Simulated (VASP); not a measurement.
Given:

```
CELL_PARAMETERS angstrom
      0.00000     3.23850     3.23850
      3.23850     0.00000     3.23850
      3.23850     3.23850     0.00000
ATOMIC_POSITIONS crystal
  Mg 0.25000 0.25000 0.25000
  Mg 0.75000 0.75000 0.75000
  Si 0.00000 0.00000 0.00000
```

Level of theory: PBE GGA, VASP's PBE PAW potentials (set 64) (plane waves; VASP). Numerical set-up: 400 eV cut-off, 5×5×5 Γ-centred mesh, Gaussian smearing of 0.050 eV, potentials Mg Si.

**Question.** Give the stress tensor in GPa (positive for a compressed cell).

**Answer.** 
```
-2.72   0.00   0.00
 0.00  -2.72   0.00
 0.00   0.00  -2.72
```
The pressure is its mean diagonal, -2.72 GPa.

The compound is Mg2Si in the antifluorite structure. The cell was not relaxed at this level.
